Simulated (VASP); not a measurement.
Wanted: the native input for a VASP 6.6.1 run.

```yaml
Task: relaxation of cell and atoms
Functional: PBE
Potentials_or_basis: VASP PAW PBE potentials, release 64 (H, Pb_d, N, O)
Cutoff: 520 eV
k_mesh: 5 × 5 × 5
Occupations: gaussian, width 0.15 eV
Spin: no spin polarisation
Further_INCAR_settings: PREC = Normal; ALGO = Fast; EDIFF = 0.0001; IBRION = 2; EDIFFG = -0.08; NSW = 24; ISIF = 3
```

The structure of HPbNO4 lies in POSCAR:

```
HPbNO4
1.0
   -2.3720695000      2.3720695000      3.6759558100
    2.3720695000     -2.3720695000      3.6759558100
    2.3720695000      2.3720695000     -3.6759558100
H Pb N O
1 1 1 4
Direct
    0.0000000000      0.0000000000      0.0000000000
    0.5000000000      0.5000000000      0.0000000000
    0.2500000000      0.7500000000      0.5000000000
    0.1442360000      0.0249500000      0.4251140100
    0.5998359900      0.7191219900      0.5748859900
    0.9750500000      0.4001640100      0.1192860000
    0.2808780100      0.8557640000      0.8807140000
```

The cell was built by a generator and needn't be a form met in nature.

These files were run (other wordings do the same):

INCAR

```
SYSTEM = HPbNO4
PREC = Normal
ENCUT = 520
EDIFF = 1E-4
ISMEAR = 0
SIGMA = 0.15
LREAL = .False.
LASPH = .True.
NELM = 60
ALGO = Fast
ISIF = 3
LWAVE = .False.
LCHARG = .False.
GGA = PE
IBRION = 2
NSW = 24
EDIFFG = -0.08
```

KPOINTS

```
regular mesh
0
Gamma
  5 5 5
  0 0 0
```

Potentials or basis: VASP PAW PBE potentials, release 64 (H, Pb_d, N, O).

Launch:

```sh
$ cat potpaw_PBE.64/H/POTCAR potpaw_PBE.64/Pb_d/POTCAR potpaw_PBE.64/N/POTCAR potpaw_PBE.64/O/POTCAR > POTCAR
$ mpirun -np 1 vasp_std > vasp.out
```

It gave:

The relaxed volume is 11.66 Å³/atom and the relaxed cell is a = 4.826 Å, b = 4.826 Å, c = 4.826 Å, α = 118.04°, β = 118.04°, γ = 93.43°. The space group after relaxing (to 0.05 Å) is I-4 (No. 82), the energy gained by relaxing is 402.0 meV/atom and the ionic steps are 19. The pressure after relaxing is 0.3 GPa, the largest force after relaxing is 0.075 eV/Å and the band gap on the k mesh is 2.86 eV, indirect (least direct gap 3.11 eV).

Caveat: spin-orbit coupling is left out, which as a rule narrows the gap of such compounds by several tenths of an eV; an odd mesh through Γ misses points on the zone boundary, where band edges often lie; the relaxation stopped at a loose force limit of 0.08 eV/Å, so its end isn't a converged minimum.

Run time: 2.2 min on 1 thread of Intel(R) Xeon(R) 6975P-C (Granite Rapids) (shared host), peak memory 0.2 GiB.
